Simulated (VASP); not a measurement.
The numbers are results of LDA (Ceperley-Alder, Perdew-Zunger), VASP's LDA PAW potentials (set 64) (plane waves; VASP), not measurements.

A VASP calculation is set up with these files.

### KPOINTS
```
Regular mesh
0
gamma
7 7 5
0 0 0
```

File POSCAR:
```
GaN
1
    3.1569588865     0.0000000000     0.0000000000
    0.0000000000     3.1569588865     0.0000000000
    0.0000000000     0.0000000000     4.4600430714
Ga N
2 2
Direct
  1.0000000000   0.0000000000   0.0000000000
  0.5000000000   0.5000000000   0.5000000000
  0.5000000000   0.0000000000   0.2500000000
  1.0000000000   0.5000000000   0.7500000000
```

INCAR:
```
ISIF = 3   ! ions, shape and volume
ISMEAR = 0   ! Gaussian
EDIFFG = -0.01
LMAXMIX = 4   ! l cut-off of mixed one-centre charges
ALGO = Normal   ! blocked Davidson
LWAVE = F
EDIFF = 1E-6   ! SCF stop (eV)
LCHARG = F
PREC = Accurate
IBRION = 2   ! conjugate gradients
ENCUT = 620
SYSTEM = GaN
NELM = 100   ! most electronic steps
LASPH = T
LREAL = F   ! projection in real space or not
NSW = 30
SIGMA = 0.05   ! width (eV)
LATTICE_CONSTRAINTS = .FALSE. .FALSE. .TRUE.
```

POTCAR, in this order: Ga_d N (LDA.64 set). Program: vasp_std.

The resulting files:

### OUTCAR
```
 ion  position               nearest neighbor table
   1  0.000  0.000  0.000-   3 1.93   4 1.93   4 1.93   3 1.93
   2  0.500  0.500  0.500-   3 1.93   4 1.93   3 1.93   4 1.93
   3  0.500  0.000  0.250-   1 1.93   2 1.93   2 1.93   1 1.93
   4  0.000  0.500  0.750-   1 1.93   2 1.93   1 1.93   2 1.93
  LATTYP: Found a simple tetragonal cell.
 ALAT       =     3.1569588865
 C/A-ratio  =     1.4127656494
 Subroutine PRICEL returns following result:
  LATTYP: Found a body centered tetragonal cell.
 ALAT       =     3.1569588865
 C/A-ratio  =     1.4127656494
 Subroutine GETGRP returns: Found  8 space group operations
The static configuration has the point symmetry D_2d.
The dynamic configuration has the point symmetry D_2d.
 Subroutine INISYM returns: Found  8 space group operations
 Subroutine IBZKPT returns following result:
 Found     30 irreducible k-points:

 Following reciprocal coordinates:
            Coordinates               Weight
  0.000000  0.000000  0.000000      1.000000
  0.142857  0.000000  0.000000      4.000000
  0.285714  0.000000  0.000000      4.000000
  0.428571  0.000000  0.000000      4.000000
  0.142857  0.142857  0.000000      4.000000
  0.285714  0.142857  0.000000      8.000000
  0.428571  0.142857  0.000000      8.000000
  0.285714  0.285714  0.000000      4.000000
  0.428571  0.285714  0.000000      8.000000
  0.428571  0.428571  0.000000      4.000000
  0.000000  0.000000  0.200000      2.000000
  0.142857  0.000000  0.200000      8.000000
  0.285714  0.000000  0.200000      8.000000
  0.428571  0.000000  0.200000      8.000000
  0.142857  0.142857  0.200000      8.000000
  0.285714  0.142857  0.200000     16.000000
  0.428571  0.142857  0.200000     16.000000
  0.285714  0.285714  0.200000      8.000000
  0.428571  0.285714  0.200000     16.000000
...
```

**OSZICAR**
```
       N       E                     dE             d eps       ncg     rms          rms(c)
DAV:   1     0.280056111967E+03    0.28006E+03   -0.20578E+04  1454   0.335E+03
DAV:   2     0.363324029221E+01   -0.27642E+03   -0.26739E+03  1430   0.557E+02
DAV:   3    -0.306822640631E+02   -0.34316E+02   -0.34051E+02  1518   0.159E+02
DAV:   4    -0.320025345686E+02   -0.13203E+01   -0.13163E+01  1748   0.319E+01
DAV:   5    -0.320257131505E+02   -0.23179E-01   -0.23173E-01  1500   0.401E+00    0.107E+01
DAV:   6    -0.279034796889E+02    0.41222E+01   -0.15271E+01  2382   0.599E+01    0.316E+00
DAV:   7    -0.279491616517E+02   -0.45682E-01   -0.15097E+00  1410   0.989E+00    0.256E+00
DAV:   8    -0.279122487624E+02    0.36913E-01   -0.32867E-01  2282   0.773E+00    0.100E+00
DAV:   9    -0.278882063249E+02    0.24042E-01   -0.11629E-01  2306   0.574E+00    0.300E-01
DAV:  10    -0.278892476466E+02   -0.10413E-02   -0.58584E-03  1606   0.844E-01    0.110E-01
DAV:  11    -0.278888213426E+02    0.42630E-03   -0.21590E-03  2134   0.898E-01    0.170E-02
DAV:  12    -0.278888461273E+02   -0.24785E-04   -0.24568E-04  1356   0.116E-01    0.184E-02
DAV:  13    -0.278888420549E+02    0.40725E-05   -0.79535E-05  2188   0.139E-01    0.198E-02
DAV:  14    -0.278888395208E+02    0.25341E-05   -0.13876E-05  2088   0.458E-02    0.680E-03
DAV:  15    -0.278888393839E+02    0.13693E-06   -0.16550E-06   906   0.122E-02
   1 F= -.27888839E+02 E0= -.27888839E+02  d E =-.278888E+02
```

### OUTCAR
```
------------------------ aborting loop because EDIFF is reached ----------------------------------------
  FORCE on cell =-STRESS in cart. coord.  units (eV):
  Direction    XX          YY          ZZ          XY          YZ          ZX
  --------------------------------------------------------------------------------------
  Total       -0.0300215     -0.0300215      0.0014628      0.0000000      0.0000000     -0.0000000
  in kB       -1.0820956     -1.0820956      0.0527260      0.0000000      0.0000000     -0.0000000
  external PRESSURE =      -0.7038218 kB  Pullay stress =       0.0000000 kB
  volume of cell :       44.45
      direct lattice vectors                 reciprocal lattice vectors
     3.156958887  0.000000000  0.000000000     0.316760539  0.000000000  0.000000000
     0.000000000  3.156958887  0.000000000     0.000000000  0.316760539  0.000000000
     0.000000000  0.000000000  4.460043071     0.000000000  0.000000000  0.224213081
  FREE ENERGIE OF THE ION-ELECTRON SYSTEM (eV)
  ---------------------------------------------------
  free  energy   TOTEN  =       -27.8888393839 eV

  energy  without entropy=      -27.8888393838  energy(sigma->0) =      -27.88883938

 reached required accuracy - stopping structural energy minimisation
```
(Selected blocks of OUTCAR.)

The compound is GaN in the zinc blende structure, a metastable form; wurtzite is the usual one. This cell is a film held at an in-plane strain of +0 % and +0 %.
